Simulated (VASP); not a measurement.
A convergence study with VASP on BN (space group F-43m): one setting is varied, all else stays as given below, so the limit is that of these other settings. Each run relaxes cell and ions from the cell shown. The basis is that of the starting cell, so low cut-offs carry a Pulay error.

```
CELL_PARAMETERS angstrom
      0.00000     1.79846     1.79846
      1.79846     0.00000     1.79846
      1.79846     1.79846     0.00000
ATOMIC_POSITIONS crystal
  B  0.00000 0.00000 0.00000
  N  0.25000 0.25000 0.25000
```

All values below come from PBE GGA, VASP's PBE PAW potentials (set 64) (plane waves; VASP 6.6.1). The tightest run used: 800 eV cut-off, 12×12×12 Γ-centred mesh, Fermi-Dirac smearing of 0.020 eV, potentials B N.

Gaps are read on the run's mesh, which can miss a band edge.

Task: The settings run are ENCUT = 200; ENCUT = 240; ENCUT = 280; ENCUT = 340; ENCUT = 400; ENCUT = 480; ENCUT = 600; ENCUT = 800. From which on does the relaxed volume stay within 0.02 Å³/atom of the tightest run?

Result: From ENCUT = 480 on: it is off by 0.006 there and by no more than 0.02 in any finer run, while ENCUT = 400 is off by 0.103.
| setting | relaxed volume (Å³/atom) | E (eV/atom) | gap on the mesh (eV) | plane waves | difference judged (Å³/atom) |
|---|---|---|---|---|---|
| ENCUT = 200 | 4.705 | -9.0115 | 4.001 | 80 | 1.252 |
| ENCUT = 240 | 5.135 | -8.9146 | 4.593 | 113 | 0.821 |
| ENCUT = 280 | 5.426 | -8.7775 | 4.511 | 137 | 0.531 |
| ENCUT = 340 | 5.686 | -8.7115 | 4.485 | 174 | 0.271 |
| ENCUT = 400 | 5.854 | -8.7194 | 4.427 | 222 | 0.103 |
| ENCUT = 480 | 5.951 | -8.7255 | 4.451 | 291 | 0.006 |
| ENCUT = 600 | 5.953 | -8.7269 | 4.451 | 399 | 0.004 |
| ENCUT = 800 | 5.957 | -8.7297 | 4.449 | 612 | 0.000 |

Left out are rungs that failed or repeat a setting and relaxations that didn't move; long series are thinned to 24 rows.

The structure is a typed BN crystal (space group no. 216).
